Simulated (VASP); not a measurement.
Data:

```
CELL_PARAMETERS angstrom
      1.98900    -3.44506     0.00000
      1.98900     3.44506     0.00000
      0.00000     0.00000     5.43794
ATOMIC_POSITIONS crystal
  Mn 0.00000 0.00000 0.50000
  Mn 0.00000 0.00000 0.00000
  Sb 0.33333 0.66667 0.25000
  Sb 0.66667 0.33333 0.75000
```
Starting moments (μB, in the order of the record's atoms Mn Mn Sb Sb): 2.8 2.8 -0.1 -0.1.

Method: PBEsol GGA, VASP's PBE PAW potentials (set 64) (plane waves; VASP). Settings: 480 eV cut-off, 12×12×8 Γ-centred mesh, first-order Methfessel-Paxton smearing of 0.10 eV, potentials Mn_pv Sb.

Each row applies one change to this cell, which was relaxed at other settings and keeps the small stress of the first row; at a fixed cut-off the stress holds a Pulay part, so it need not integrate to ΔE exactly. Stress is in GPa, positive when the cell is compressed.

```json
[
 {"change": "none", "ΔE (meV/atom)": "0.0", "σxx": "0.44", "σyy": "0.44", "σzz": "0.56", "largest shear component, with its sign (GPa)": "0.00", "largest force (eV/Å)": "0.000", "moment (μB)": "5.62"},
 {"change": "isotropic strain of +0.5 %", "ΔE (meV/atom)": "-0.4", "σxx": "-0.30", "σyy": "-0.30", "σzz": "-0.15", "largest shear component, with its sign (GPa)": "0.00", "largest force (eV/Å)": "0.000", "moment (μB)": "5.82"},
 {"change": "isotropic strain of -0.5 %", "ΔE (meV/atom)": "1.8", "σxx": "1.44", "σyy": "1.44", "σzz": "1.64", "largest shear component, with its sign (GPa)": "0.00", "largest force (eV/Å)": "0.000", "moment (μB)": "5.46"},
 {"change": "isotropic strain of +1.0 %", "ΔE (meV/atom)": "0.6", "σxx": "-1.25", "σyy": "-1.25", "σzz": "-1.08", "largest shear component, with its sign (GPa)": "0.00", "largest force (eV/Å)": "0.000", "moment (μB)": "5.95"},
 {"change": "isotropic strain of -1.0 %", "ΔE (meV/atom)": "5.6", "σxx": "2.64", "σyy": "2.64", "σzz": "2.81", "largest shear component, with its sign (GPa)": "0.00", "largest force (eV/Å)": "0.000", "moment (μB)": "5.29"},
 {"change": "isotropic strain of +1.5 %", "ΔE (meV/atom)": "3.4", "σxx": "-2.25", "σyy": "-2.25", "σzz": "-2.14", "largest shear component, with its sign (GPa)": "0.00", "largest force (eV/Å)": "0.000", "moment (μB)": "6.04"},
 {"change": "isotropic strain of -1.5 %", "ΔE (meV/atom)": "11.5", "σxx": "3.97", "σyy": "3.97", "σzz": "3.92", "largest shear component, with its sign (GPa)": "0.00", "largest force (eV/Å)": "0.000", "moment (μB)": "5.11"},
 {"change": "isotropic strain of +2.0 %", "ΔE (meV/atom)": "[?]", "σxx": "[?]", "σyy": "[?]", "σzz": "[?]", "largest shear component, with its sign (GPa)": "[?]", "largest force (eV/Å)": "[?]", "moment (μB)": "[?]"},
 {"change": "isotropic strain of -2.0 %", "ΔE (meV/atom)": "[?]", "σxx": "[?]", "σyy": "[?]", "σzz": "[?]", "largest shear component, with its sign (GPa)": "[?]", "largest force (eV/Å)": "[?]", "moment (μB)": "[?]"},
 {"change": "isotropic strain of +2.5 %", "ΔE (meV/atom)": "14.0", "σxx": "-3.75", "σyy": "-3.75", "σzz": "-3.84", "largest shear component, with its sign (GPa)": "0.00", "largest force (eV/Å)": "0.000", "moment (μB)": "6.27"},
 {"change": "isotropic strain of -2.5 %", "ΔE (meV/atom)": "29.9", "σxx": "7.20", "σyy": "7.20", "σzz": "6.93", "largest shear component, with its sign (GPa)": "0.00", "largest force (eV/Å)": "0.000", "moment (μB)": "4.79"},
 {"change": "isotropic strain of +3.0 %", "ΔE (meV/atom)": "21.5", "σxx": "-4.43", "σyy": "-4.43", "σzz": "-4.54", "largest shear component, with its sign (GPa)": "0.00", "largest force (eV/Å)": "0.000", "moment (μB)": "6.38"},
 {"change": "isotropic strain of -3.0 %", "ΔE (meV/atom)": "43.7", "σxx": "9.46", "σyy": "9.46", "σzz": "9.22", "largest shear component, with its sign (GPa)": "0.00", "largest force (eV/Å)": "0.000", "moment (μB)": "4.74"}
]
```

### Question
Some entries are withheld; supply them.

### Answer

- isotropic strain of -2.0 %, ΔE (meV/atom): 19.6
- isotropic strain of -2.0 %, σxx: 5.33
- isotropic strain of -2.0 %, σyy: 5.33
- isotropic strain of -2.0 %, σzz: 5.14
- isotropic strain of -2.0 %, largest shear component, with its sign (GPa): 0.00
- isotropic strain of -2.0 %, largest force (eV/Å): 0.000
- isotropic strain of -2.0 %, moment (μB): 4.91
- isotropic strain of +2.0 %, ΔE (meV/atom): 7.9
- isotropic strain of +2.0 %, σxx: -3.05
- isotropic strain of +2.0 %, σyy: -3.05
- isotropic strain of +2.0 %, σzz: -3.05
- isotropic strain of +2.0 %, largest shear component, with its sign (GPa): 0.00
- isotropic strain of +2.0 %, largest force (eV/Å): 0.000
- isotropic strain of +2.0 %, moment (μB): 6.15

Failed runs are left out, and for metals the shear rows, which the mesh's noise covers.

The compound is MnSb in the NiAs type structure. The spin order is the one that the start imposed; others were not tried in this run.
